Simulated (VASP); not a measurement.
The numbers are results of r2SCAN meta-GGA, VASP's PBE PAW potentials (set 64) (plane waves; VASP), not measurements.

Input for VASP

### POSCAR
```
TiO
2.309030
  0.0000000000   0.9999999926   0.9999999926
  0.9999999926   0.0000000000   0.9999999926
  0.9999999926   0.9999999926   0.0000000000
Ti O
1 1
Cart
  0.0000000000   0.0000000000   0.0000000000
  0.4999999963   0.4999999963   0.4999999963
```

INCAR:
```
# general
SYSTEM  = TiO
PREC    = Accurate
ENCUT   = 520   # plane-wave cut-off (eV)
LREAL   = .FALSE.   # projection in real space or not
LASPH   = .TRUE.   # aspherical one-centre terms

# electronic loop
EDIFF   = 1E-7   # SCF stop (eV)
NELM    = 100   # most electronic steps
ALGO    = Normal   # blocked Davidson
LMAXMIX = 4   # l cut-off of mixed one-centre charges
LMIXTAU = .TRUE.

# smearing
ISMEAR  = -5   # tetrahedra, Bloechl

# functional
METAGGA = R2SCAN

# ions
ISIF    = 2

# output
LWAVE   = .FALSE.
LCHARG  = .FALSE.
LORBIT  = 11   # lm-projected
NEDOS   = 601   # DOS grid
```

File KPOINTS:
```
Automatic
0
gamma
  15 15 15
0 0 0
```

**KPOINTS_OPT**
```
k-points along high-symmetry lines
10
Line-mode
Reciprocal
  0.000000   0.000000   0.000000 ! GAMMA
 -0.500000  -0.500000   0.000000 ! X

 -0.500000  -0.500000   0.000000 ! X
 -0.375000  -0.375000   0.250000 ! U

 -0.375000  -0.000000   0.375000 ! K
  0.000000   0.000000   0.000000 ! GAMMA

  0.000000   0.000000   0.000000 ! GAMMA
  0.000000   0.000000   0.500000 ! L

  0.000000   0.000000   0.500000 ! L
 -0.500000  -0.250000   0.250000 ! W

 -0.500000  -0.250000   0.250000 ! W
 -0.500000  -0.500000   0.000000 ! X
```

POTCAR, in this order: Ti_sv O (PBE.64 set). Program: vasp_std.

The resulting files:

**OSZICAR**
```
       N       E                     dE             d eps       ncg     rms          rms(c)
DAV:   1     0.173201461286E+03    0.17320E+03   -0.99901E+03  3120   0.166E+03
DAV:   2    -0.157817203997E+02   -0.18898E+03   -0.18399E+03  3341   0.434E+02
DAV:   3    -0.321393810003E+02   -0.16358E+02   -0.16194E+02  3784   0.132E+02
DAV:   4    -0.331271004464E+02   -0.98772E+00   -0.98711E+00  4388   0.287E+01
DAV:   5    -0.331495966228E+02   -0.22496E-01   -0.22494E-01  4058   0.394E+00    0.167E+01
DAV:   6    -0.236790227860E+02    0.94706E+01   -0.33528E+01  4619   0.842E+01    0.483E+00
DAV:   7    -0.235904120285E+02    0.88611E-01   -0.42115E+00  3464   0.238E+01    0.382E+00
DAV:   8    -0.236182153496E+02   -0.27803E-01   -0.29100E-01  3468   0.533E+00    0.232E+00
DAV:   9    -0.236031569820E+02    0.15058E-01   -0.11952E-01  3150   0.412E+00    0.452E-01
DAV:  10    -0.236166333126E+02   -0.13476E-01   -0.14746E-01  3701   0.361E+00    0.385E-01
DAV:  11    -0.236322562787E+02   -0.15623E-01   -0.17786E-02  3545   0.115E+00    0.120E-01
DAV:  12    -0.236386766332E+02   -0.64204E-02   -0.63797E-03  3165   0.817E-01    0.627E-02
DAV:  13    -0.236385703224E+02    0.10631E-03   -0.37829E-04  3518   0.287E-01    0.408E-02
DAV:  14    -0.236387285320E+02   -0.15821E-03   -0.47520E-04  3135   0.222E-01    0.145E-02
DAV:  15    -0.236387632134E+02   -0.34681E-04   -0.76154E-05  3617   0.105E-01    0.775E-03
DAV:  16    -0.236387682160E+02   -0.50026E-05   -0.90478E-06  4297   0.320E-02    0.235E-03
DAV:  17    -0.236387717397E+02   -0.35236E-05   -0.28957E-06  3300   0.180E-02    0.232E-03
DAV:  18    -0.236387700585E+02    0.16811E-05   -0.16298E-06  3321   0.147E-02    0.101E-03
DAV:  19    -0.236387689851E+02    0.10734E-05   -0.23898E-07  3249   0.562E-03    0.660E-04
DAV:  20    -0.236387693976E+02   -0.41252E-06   -0.13674E-08  1720   0.165E-03    0.469E-04
DAV:  21    -0.236387689221E+02    0.47549E-06   -0.25355E-08  1665   0.164E-03    0.275E-04
DAV:  22    -0.236387689882E+02   -0.66091E-07   -0.35738E-09  1635   0.681E-04
   1 F= -.23638769E+02 E0= -.23638769E+02  d E =0.000000E+00
       N       E                     dE             ncg
```

File OUTCAR:
```
------------------------ aborting loop because EDIFF is reached ----------------------------------------
  FORCE on cell =-STRESS in cart. coord.  units (eV):
  Direction    XX          YY          ZZ          XY          YZ          ZX
  --------------------------------------------------------------------------------------
  Total        0.0044516      0.0044516      0.0044516     -0.0000000      0.0000000      0.0000000
  in kB        0.2896748      0.2896748      0.2896748     -0.0000000      0.0000000      0.0000000
  external PRESSURE =       0.2896748 kB  Pullay stress =       0.0000000 kB
  volume of cell :       24.62
      direct lattice vectors                 reciprocal lattice vectors
     0.000000000  2.309029983  2.309029983    -0.216541147  0.216541147  0.216541147
     2.309029983  0.000000000  2.309029983     0.216541147 -0.216541147  0.216541147
     2.309029983  2.309029983  0.000000000     0.216541147  0.216541147 -0.216541147
 POSITION                                       TOTAL-FORCE (eV/Angst)
 -----------------------------------------------------------------------------------
      0.00000      0.00000      0.00000         0.000000      0.000000     -0.000000
      1.15451      1.15451      1.15451        -0.000000     -0.000000      0.000000
 -----------------------------------------------------------------------------------
    total drift:                                0.000000      0.000000      0.000000
  FREE ENERGIE OF THE ION-ELECTRON SYSTEM (eV)
  ---------------------------------------------------
  free  energy   TOTEN  =       -23.6387689882 eV

  energy  without entropy=      -23.6387689882  energy(sigma->0) =      -23.63876899

 total charge

# of ion       s       p       d       tot
------------------------------------------
    1        2.161   6.177   1.906  10.244
    2        1.575   3.525   0.000   5.100
--------------------------------------------------
tot          3.735   9.702   1.906  15.344
```
(Selected blocks of OUTCAR.)

For a metal the tetrahedron method with Blöchl corrections gives inexact stress and forces.

The structure was generated: TiO was put into the zinc blende type (F-43m), which need not be its known phase. The run is without spin polarisation, so the energy is that of the non-magnetic state; a magnetic one, which may lie lower, was not tried. It was relaxed first, which changed the volume by -31 %.
